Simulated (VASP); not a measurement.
SnS (relaxed from the rock salt structure, space group Fm-3m) is relaxed at rising pressure, each step from the one before. Symmetry mostly holds the structure type, and other phases were not tried. The mesh follows the cell, and a change of mesh leaves a small step in the series.

Consider the following.

```yaml
crystal:
  lattice:
    - [0.00000, 2.87098, 2.87098]
    - [2.87098, 0.00000, 2.87098]
    - [2.87098, 2.87098, 0.00000]
  atoms:
    - { symbol: Sn, position: [0.00000, 0.00000, 0.00000] }
    - { symbol: S, position: [0.50000, 0.50000, 0.50000] }
```

These are PBEsol GGA, VASP's PBE PAW potentials (set 64) (plane waves; VASP 6.6.1) values and carry that method's errors. Run with 500 eV cut-off, 8×8×8 Γ-centred mesh, Gaussian smearing of 0.050 eV, potentials Sn_d S.

Unless said otherwise, spin-orbit coupling is left out, though it shifts the bands of the heavy elements here.

```tsv
P (GPa)	V (Å³/atom)	H − H(0) (eV/atom)	space group	k-mesh
0	23.66	0.000	Fm-3m	8×8×8
5	(withheld)	(withheld)	Fm-3m	8×8×8
10	(withheld)	(withheld)	Fm-3m	8×8×8
20	19.06	2.632	Fm-3m	9×9×9
30	17.87	3.783	Fm-3m	9×9×9
45	16.58	5.392	Fm-3m	9×9×9
```

Question: What belongs in the gaps?

Answer: 
- 5, V (Å³/atom): 22.03
- 5, H − H(0) (eV/atom): 0.712
- 10, V (Å³/atom): 20.85
- 10, H − H(0) (eV/atom): 1.380

Pressures at which the relaxation failed are left out.

The structure was generated: SnS was put into the rock salt type (Fm-3m), which need not be its known phase.
